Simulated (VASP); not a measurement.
Calculation: PBE GGA, VASP's PBE PAW potentials (set 64) (plane waves; VASP 6.6.1).

Input for VASP

**INCAR**
```
SYSTEM = Mg3Sb2
PREC = Accurate; ENCUT = 400; LREAL = .False.
LASPH = .True.
EDIFF = 1E-6; NELM = 100; ALGO = Normal
LMAXMIX = 4
ISMEAR = 0; SIGMA = 0.05
GGA = PE
IBRION = 2; NSW = 60; ISIF = 3
EDIFFG = -0.02
LWAVE = .False.; LCHARG = .False.
```

File POSCAR:
```
Mg3Sb2
1
    2.2983918029    -3.9809315411     0.0000000000
    2.2983918029     3.9809315411    -0.0000000000
   -0.0000000000     0.0000000000     7.2717475603
Mg Sb
3 2
Direct
  1.0000000000   0.0000000000   1.0000000000
  0.3333330000   0.6666670000   0.6325190223
  0.6666670000   0.3333330000   0.3674809777
  0.3333330000   0.6666670000   0.2253756094
  0.6666670000   0.3333330000   0.7746243906
```

KPOINTS:
```
K-points
0
Gamma
  5 5 3
```

POTCAR, in this order: Mg Sb (PBE.64 set). Program: vasp_std.

The run wrote:

OSZICAR:
```
       N       E                     dE             d eps       ncg     rms          rms(c)
DAV:   1     0.405971986609E+02    0.40597E+02   -0.45391E+03   288   0.812E+02
DAV:   2    -0.118717933476E+02   -0.52469E+02   -0.48265E+02   360   0.122E+02
DAV:   3    -0.151507485119E+02   -0.32790E+01   -0.32276E+01   388   0.338E+01
DAV:   4    -0.152015595883E+02   -0.50811E-01   -0.50697E-01   352   0.486E+00
DAV:   5    -0.152025053269E+02   -0.94574E-03   -0.94568E-03   356   0.755E-01    0.439E+00
DAV:   6    -0.146971441331E+02    0.50536E+00   -0.70998E-01   324   0.388E+00    0.270E+00
DAV:   7    -0.145924794145E+02    0.10466E+00   -0.49046E-01   336   0.334E+00    0.104E+00
DAV:   8    -0.145915930535E+02    0.88636E-03   -0.26655E-02   316   0.980E-01    0.642E-02
DAV:   9    -0.145915151140E+02    0.77939E-04   -0.11720E-03   344   0.226E-01    0.321E-02
DAV:  10    -0.145915639634E+02   -0.48849E-04   -0.10884E-04   328   0.678E-02    0.231E-02
DAV:  11    -0.145915835805E+02   -0.19617E-04   -0.25193E-05   324   0.334E-02    0.109E-02
DAV:  12    -0.145915847517E+02   -0.11711E-05   -0.32201E-06   344   0.114E-02    0.239E-03
DAV:  13    -0.145915853271E+02   -0.57542E-06   -0.10171E-06   232   0.562E-03
   1 F= -.14591585E+02 E0= -.14591079E+02  d E =-.145916E+02
```

### OUTCAR
```
------------------------ aborting loop because EDIFF is reached ----------------------------------------
  FORCE on cell =-STRESS in cart. coord.  units (eV):
  Direction    XX          YY          ZZ          XY          YZ          ZX
  --------------------------------------------------------------------------------------
  Total        0.0780027      0.0780027     -0.0985122     -0.0000000      0.0000000      0.0000000
  in kB        0.9391671      0.9391672     -1.1861053     -0.0000000      0.0000000      0.0000000
  external PRESSURE =       0.2307430 kB  Pullay stress =       0.0000000 kB
  volume of cell :      133.07
      direct lattice vectors                 reciprocal lattice vectors
     2.298391803 -3.980931541  0.000000000     0.217543414 -0.125598744  0.000000000
     2.298391803  3.980931541  0.000000000     0.217543414  0.125598744  0.000000000
     0.000000000  0.000000000  7.271747560     0.000000000  0.000000000  0.137518525
 POSITION                                       TOTAL-FORCE (eV/Angst)
 -----------------------------------------------------------------------------------
      0.00000      0.00000      0.00000         0.000000      0.000000     -0.000000
      2.29839      1.32698      4.59952         0.000000      0.000000     -0.004149
      2.29839     -1.32698      2.67223         0.000000     -0.000000      0.004149
      2.29839      1.32698      1.63887         0.000000      0.000000      0.009732
      2.29839     -1.32698      5.63287        -0.000000     -0.000000     -0.009732
 -----------------------------------------------------------------------------------
    total drift:                                0.000000      0.000000      0.000000
  FREE ENERGIE OF THE ION-ELECTRON SYSTEM (eV)
  ---------------------------------------------------
  free  energy   TOTEN  =       -14.5915853271 eV

  energy  without entropy=      -14.5905724844  energy(sigma->0) =      -14.59107891

 reached required accuracy - stopping structural energy minimisation
```
(Selected blocks of OUTCAR.)

The compound is Mg3Sb2 in the a-la2o3 structure. It was relaxed first. The start is the result of an earlier pass.
